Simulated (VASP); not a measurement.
Enthalpies of CdSe started in several structure types, each of which keeps its space group, in meV/atom over the zinc blende form. Calculation: PBE GGA, VASP's PBE PAW potentials (set 64) (plane waves; VASP 6.6.1).

```json
[
 {"P (GPa)": "0", "wurtzite": "2", "zinc blende": "0"},
 {"P (GPa)": "5", "wurtzite": "3", "zinc blende": "0"},
 {"P (GPa)": "10", "wurtzite": "3", "zinc blende": "0"},
 {"P (GPa)": "20", "wurtzite": "3", "zinc blende": "0"},
 {"P (GPa)": "30", "wurtzite": "-14", "zinc blende": "0"},
 {"P (GPa)": "45", "wurtzite": "-97", "zinc blende": "0"}
]
```

Rock salt, the form that real CdSe takes under modest pressure, is not among them. Read off the table between which pressures the two enthalpies cross. Is the cell started as wurtzite still ordinary wurtzite once it is the lower one?

The zinc blende form is the lower one up to 20 GPa; the cell started as wurtzite falls below it somewhere between 20 and 30 GPa (static lattice, among these forms alone). By 30 GPa it is no longer ordinary wurtzite: it keeps the space group but has stretched strongly along c relative to a, with c/a at 1.91. The crossing is therefore not a transition to be expected in real CdSe, which turns to rock salt at far lower pressure.

Structures that changed their space group on the way, and pressures that one of them lacks, are left out.
